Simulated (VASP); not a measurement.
Level of theory: SCAN meta-GGA, VASP's PBE PAW potentials (set 64) (plane waves; VASP).

The input files of a VASP run:

### INCAR
```
SYSTEM = CsPbI3
PREC = Accurate
ENCUT = 520
EDIFF = 1E-7
NELM = 100
ALGO = Normal
LREAL = .FALSE.
LASPH = .TRUE.
ISMEAR = 0
SIGMA = 0.05
METAGGA = SCAN
LMIXTAU = .TRUE.
LMAXMIX = 4
LWAVE = .FALSE.
LCHARG = .FALSE.
ISIF = 2
```

### POSCAR
```
CsPbI3
1
    6.2717578978     0.0000000000     0.0000000000
    0.0000000000     6.2717578978     0.0000000000
    0.0000000000     0.0000000000     6.2717578978
Cs Pb I
1 1 3
Direct
  0.0000000000   0.0000000000   0.0000000000
  0.5000000000   0.5000000000   0.5000000000
  0.5000000000   0.0000000000   0.5000000000
  0.0000000000   0.5000000000   0.5000000000
  0.5000000000   0.5000000000   0.0000000000
```

File KPOINTS:
```
K-points
0
Gamma
4 4 4
```

POTCAR, in this order: Cs_sv Pb_d I (PBE.64 set). Program: vasp_std.

Unless said otherwise, spin-orbit coupling is left out, though it shifts the bands of the heavy elements here.

Question: Predict the energy per atom (σ→0), band gap (on the k-mesh).

Answer: 
```yaml
energy per atom (σ→0): -45.800 eV/atom
band gap (on the k-mesh): 1.46 eV
```

OSZICAR:
```
...
DAV:  17    -0.228999055337E+03   -0.10874E-03   -0.28357E-04   532   0.188E-01    0.157E-02
DAV:  18    -0.228999117963E+03   -0.62626E-04   -0.33438E-05   580   0.619E-02    0.104E-02
DAV:  19    -0.228999138391E+03   -0.20428E-04   -0.17495E-05   550   0.462E-02    0.413E-03
DAV:  20    -0.228999138963E+03   -0.57174E-06   -0.15887E-06   672   0.120E-02    0.151E-03
DAV:  21    -0.228999141718E+03   -0.27544E-05   -0.12290E-06   534   0.129E-02    0.616E-04
DAV:  22    -0.228999144008E+03   -0.22903E-05   -0.16172E-06   536   0.143E-02    0.583E-04
DAV:  23    -0.228999144043E+03   -0.35551E-07   -0.33139E-08   418   0.171E-03
   1 F= -.22899914E+03 E0= -.22899914E+03  d E =-.134635E-16
```

The compound is CsPbI3 in the cubic perovskite structure, the ideal cubic form; the compound distorts at low or room temperature. It was relaxed first.
